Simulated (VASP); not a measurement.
Calculation: PBEsol GGA, VASP's PBE PAW potentials (set 64) (plane waves; VASP).

A VASP calculation is set up with these files.

File POSCAR:
```
MoSe2
1
    1.4940015975    -2.5876929370    -0.0000000000
    1.4940015975     2.5876929370    -0.0000000000
    0.0000000000     0.0000000000    11.2279455617
Mo Se
2 4
Direct
  0.3333330000   0.6666670000   0.2500000000
  0.6666670000   0.3333330000   0.7500000000
  0.3333330000   0.6666670000   0.9008895018
  0.6666670000   0.3333330000   0.4008895018
  0.6666670000   0.3333330000   0.0991104982
  0.3333330000   0.6666670000   0.5991104982
```

KPOINTS:
```
Automatic
0
G
12 12 3
0 0 0
```

INCAR:
```
! general
SYSTEM =MoSe2
PREC   =Accurate
ENCUT  =500   ! plane-wave cut-off (eV)
LREAL  =.FALSE.   ! projection in real space or not
LASPH  =.TRUE.   ! aspherical one-centre terms

! electronic loop
EDIFF  =1E-6   ! SCF stop (eV)
NELM   =100
ALGO   =Normal   ! blocked Davidson
LMAXMIX=4

! smearing
ISMEAR =1
SIGMA  =0.1

! functional
GGA    =PS   ! PBEsol

! ions
IBRION =2
NSW    =40
ISIF   =3   ! ions, shape and volume
EDIFFG =-0.02   ! ionic stop
PSTRESS=450   ! kbar

! output
LWAVE  =.FALSE.
LCHARG =.FALSE.
```

POTCAR, in this order: Mo_sv Se (PBE.64 set). Program: vasp_std.

Output

### OUTCAR
```
 ion  position               nearest neighbor table
   1  0.333  0.667  0.250-   4 2.42   5 2.42   4 2.42   5 2.42   4 2.42   5 2.42
   2  0.667  0.333  0.750-   3 2.42   6 2.42   3 2.42   6 2.42   3 2.42   6 2.42
   3  0.333  0.667  0.901-   2 2.42   2 2.42   2 2.42
   4  0.667  0.333  0.401-   1 2.42   1 2.42   1 2.42
   5  0.667  0.333  0.099-   1 2.42   1 2.42   1 2.42
   6  0.333  0.667  0.599-   2 2.42   2 2.42   2 2.42
  LATTYP: Found a hexagonal cell.
 ALAT       =     2.9880086194
 C/A-ratio  =     3.7576683979
 Subroutine PRICEL returns:
 Original cell was already a primitive cell.
 Subroutine GETGRP returns: Found 24 space group operations
The static configuration has the point symmetry D_3d.
 The point group associated with its full space group is D_6h.
The dynamic configuration has the point symmetry D_3d.
 Subroutine INISYM returns: Found 24 space group operations
 Subroutine IBZKPT returns following result:
 Found     38 irreducible k-points:

 Following reciprocal coordinates:
            Coordinates               Weight
  0.000000  0.000000  0.000000      1.000000
  0.083333  0.000000  0.000000      6.000000
  0.166667  0.000000  0.000000      6.000000
...
```

### OSZICAR
```
       N       E                     dE             d eps       ncg     rms          rms(c)
DAV:   1     0.470512686694E+03    0.47051E+03   -0.29257E+04  2444   0.159E+03
DAV:   2    -0.153759455398E+02   -0.48589E+03   -0.47567E+03  2790   0.418E+02
DAV:   3    -0.410997946894E+02   -0.25724E+02   -0.25190E+02  2939   0.827E+01
DAV:   4    -0.415699016501E+02   -0.47011E+00   -0.46621E+00  2851   0.103E+01
DAV:   5    -0.415773237558E+02   -0.74221E-02   -0.74195E-02  2885   0.120E+00    0.384E+01
DAV:   6    -0.403602830979E+02    0.12170E+01   -0.46055E+00  2847   0.132E+01    0.142E+01
DAV:   7    -0.402493019899E+02    0.11098E+00   -0.31523E+00  2789   0.762E+00    0.664E+00
DAV:   8    -0.400642279061E+02    0.18507E+00   -0.11699E+00  2700   0.564E+00    0.191E+00
DAV:   9    -0.400643552850E+02   -0.12738E-03   -0.49857E-02  2862   0.120E+00    0.101E+00
DAV:  10    -0.400610302852E+02    0.33250E-02   -0.20210E-02  2802   0.859E-01    0.175E-01
DAV:  11    -0.400610445862E+02   -0.14301E-04   -0.72821E-04  2890   0.171E-01    0.262E-02
DAV:  12    -0.400610441917E+02    0.39452E-06   -0.15650E-05  2918   0.211E-02    0.129E-02
DAV:  13    -0.400610452983E+02   -0.11066E-05   -0.14161E-06  1978   0.744E-03    0.175E-03
DAV:  14    -0.400610450826E+02    0.21574E-06   -0.21620E-07  1780   0.335E-03
   1 F= -.15677546E+02 E0= -.15677519E+02  d E =-.156775E+02
       N       E                     dE             d eps       ncg     rms          rms(c)
DAV:   1    -0.400051804371E+02    0.55865E-01   -0.10636E-01  2471   0.251E+00    0.650E-01
DAV:   2    -0.400028032436E+02    0.23772E-02   -0.29653E-02  2642   0.105E+00    0.208E-01
DAV:   3    -0.400018161083E+02    0.98714E-03   -0.68276E-03  2621   0.376E-01    0.872E-02
DAV:   4    -0.400016796919E+02    0.13642E-03   -0.78241E-04  2752   0.182E-01    0.493E-02
DAV:   5    -0.400016840162E+02   -0.43244E-05   -0.69934E-05  2977   0.486E-02    0.464E-02
DAV:   6    -0.400016824846E+02    0.15317E-05   -0.27840E-05  2475   0.260E-02    0.597E-03
DAV:   7    -0.400016822413E+02    0.24324E-06   -0.36895E-06  2175   0.131E-02
   2 F= -.15677579E+02 E0= -.15677657E+02  d E =-.334533E-04
       N       E                     dE             d eps       ncg     rms          rms(c)
DAV:   1    -0.400304333747E+02   -0.28751E-01   -0.23332E-02  2478   0.117E+00    0.306E-01
DAV:   2    -0.400299107204E+02    0.52265E-03   -0.66203E-03  2643   0.497E-01    0.985E-02
DAV:   3    -0.400296864928E+02    0.22423E-03   -0.15622E-03  2565   0.179E-01    0.418E-02
DAV:   4    -0.400296537383E+02    0.32755E-04   -0.17859E-04  2675   0.873E-02    0.230E-02
DAV:   5    -0.400296527396E+02    0.99864E-06   -0.16179E-05  2998   0.231E-02    0.220E-02
DAV:   6    -0.400296504458E+02    0.22938E-05   -0.62427E-06  2386   0.124E-02    0.279E-03
DAV:   7    -0.400296503465E+02    0.99280E-07   -0.83356E-07  1409   0.630E-03
   3 F= -.15677713E+02 E0= -.15677746E+02  d E =-.167396E-03
       N       E                     dE             d eps       ncg     rms          rms(c)
DAV:   1    -0.400397373040E+02   -0.10087E-01   -0.27933E-02  2384   0.996E-01    0.238E-01
DAV:   2    -0.400396706606E+02    0.66643E-04   -0.14360E-03  2755   0.202E-01    0.892E-02
DAV:   3    -0.400396295693E+02    0.41091E-04   -0.11862E-04  2747   0.713E-02    0.134E-02
DAV:   4    -0.400396275185E+02    0.20508E-05   -0.11205E-05  2789   0.181E-02    0.812E-03
DAV:   5    -0.400396267776E+02    0.74085E-06   -0.30542E-06  2092   0.979E-03
   4 F= -.15677740E+02 E0= -.15677816E+02  d E =-.261916E-04
       N       E                     dE             d eps       ncg     rms          rms(c)
DAV:   1    -0.400350724485E+02    0.45551E-02   -0.61007E-03  2370   0.465E-01    0.112E-01
DAV:   2    -0.400350571054E+02    0.15343E-04   -0.31517E-04  2770   0.947E-02    0.418E-02
DAV:   3    -0.400350484458E+02    0.86597E-05   -0.26023E-05  2726   0.333E-02    0.628E-03
DAV:   4    -0.400350485416E+02   -0.95895E-07   -0.21508E-06  1898   0.824E-03
   5 F= -.15677800E+02 E0= -.15677857E+02  d E =-.869506E-04
```

File OUTCAR:
```
------------------------ aborting loop because EDIFF is reached ----------------------------------------
  FORCE on cell =-STRESS in cart. coord.  units (eV):
  Direction    XX          YY          ZZ          XY          YZ          ZX
  --------------------------------------------------------------------------------------
  Total       24.3477469     24.3479232     24.3620838      0.0000000     -0.0000000      0.0000000
  in kB      449.8244636    449.8277207    450.0893379      0.0000000     -0.0000000      0.0000000
  external PRESSURE =      -0.0861593 kB  Pullay stress =     450.0000000 kB
  volume of cell :       86.72
      direct lattice vectors                 reciprocal lattice vectors
     1.494087641 -2.587845075 -0.000000000     0.334652390 -0.193210948 -0.000000000
     1.494087641  2.587845075  0.000000000     0.334652390  0.193210948  0.000000000
     0.000000000 -0.000000000 11.214552483     0.000000000 -0.000000000  0.089169853
  FREE ENERGIE OF THE ION-ELECTRON SYSTEM (eV)
  ---------------------------------------------------
  free  energy   TOTEN  =       -40.0350485416 eV

  energy  without entropy=      -40.0352179335  energy(sigma->0) =      -40.03510501
  enthalpy is  TOTEN    =       -15.6778003618 eV   P V=       24.3572481798

 reached required accuracy - stopping structural energy minimisation
```
(Selected blocks of OUTCAR.)

**CONTCAR**
```
MoSe2
   1.00000000000000
     1.4940876413291269   -2.5878450747031914   -0.0000000000000000
     1.4940876413291269    2.5878450747031914    0.0000000000000000
     0.0000000000000000   -0.0000000000000000   11.2145524827846668
  Mo              Se
     2     4
Direct
     0.3333330000000032    0.6666669999999968    0.2500000000000000
     0.6666669999999968    0.3333330000000032    0.7500000000000000
     0.3333330000000032    0.6666669999999968    0.9010600085605212
     0.6666669999999968    0.3333330000000032    0.4010600085605212
     0.6666669999999968    0.3333330000000032    0.0989399914394788
     0.3333330000000032    0.6666669999999968    0.5989399914394788
```

Without a dispersion term in the relaxation, distances and binding between the weakly bound layers, chains or molecules are unreliable, and so is what depends on them.

The compound is MoSe2 in the 2H layered structure. This run relaxes it under an external pressure of 45 GPa. Symmetry was kept, so distortions that lower it aren't found.
